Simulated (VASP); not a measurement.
Data:

```yaml
crystal:
  lattice:
    - [0.00000, 2.35980, 2.35980]
    - [2.35980, 0.00000, 2.35980]
    - [2.35980, 2.35980, 0.00000]
  atoms:
    - { symbol: Ca, position: [0.00000, 0.00000, 0.00000] }
    - { symbol: O, position: [0.50000, 0.50000, 0.50000] }
```

Calculation: LDA (Ceperley-Alder, Perdew-Zunger), VASP's LDA PAW potentials (set 64) (plane waves; VASP). Settings: 520 eV cut-off, 12×12×12 Γ-centred mesh, Gaussian smearing of 0.010 eV, potentials Ca_sv O.

Problem. Give the direction-averaged independent-particle dielectric function (no local fields, no excitons; complex shift of 0.1 eV; fine structure carries the noise of the k-mesh).

Solution. 
| ħω (eV) | ε₁ | ε₂ |
|---|---|---|
| 0.00 | 4.07 | 0.00 |
| 0.30 | 4.07 | 0.00 |
| 0.70 | 4.09 | 0.00 |
| 1.10 | 4.13 | 0.00 |
| 1.50 | 4.19 | 0.00 |
| 1.80 | 4.25 | 0.00 |
| 2.20 | 4.35 | 0.00 |
| 2.60 | 4.50 | 0.00 |
| 3.00 | 4.71 | 0.00 |
| 3.30 | 4.95 | 0.00 |
| 3.70 | 5.52 | 0.00 |
| 4.10 | 5.93 | 1.17 |
| 4.50 | 4.97 | 2.37 |
| 4.90 | 5.54 | 2.76 |
| 5.20 | 5.45 | 0.83 |
| 5.60 | 4.40 | 1.61 |
| 6.00 | 5.25 | 3.45 |
| 6.40 | 3.99 | 2.95 |
| 6.70 | 4.29 | 1.92 |
| 7.10 | 3.96 | 4.96 |
| 7.50 | 4.49 | 2.56 |
| 7.90 | 4.17 | 3.10 |
| 8.30 | 4.43 | 4.17 |
| 8.60 | 2.96 | 7.02 |
| 9.00 | 2.23 | 6.77 |
| 9.40 | 2.34 | 4.57 |
| 9.80 | 1.87 | 6.75 |
| 10.10 | -1.24 | 7.29 |
| 10.50 | -1.65 | 4.93 |
| 10.90 | -1.68 | 3.87 |
| 11.30 | -1.67 | 1.98 |
| 11.70 | -1.31 | 1.38 |
On this mesh, whose noise can make or shift single peaks, ε₂ peaks at 6.2 eV (height 5.9), 7.1 eV (height 5.0), 8.4 eV (height 7.6), 9.0 eV (height 6.8), 9.9 eV (height 9.6); ε₁(0) averages 4.07, so the electronic refractive index below the gap tends to √4.07 = 2.02.

The structure comes from a computed database's CaO entry (Fm-3m); how it stands against other phases isn't given here. It was relaxed first, which changed the volume by -5 %.
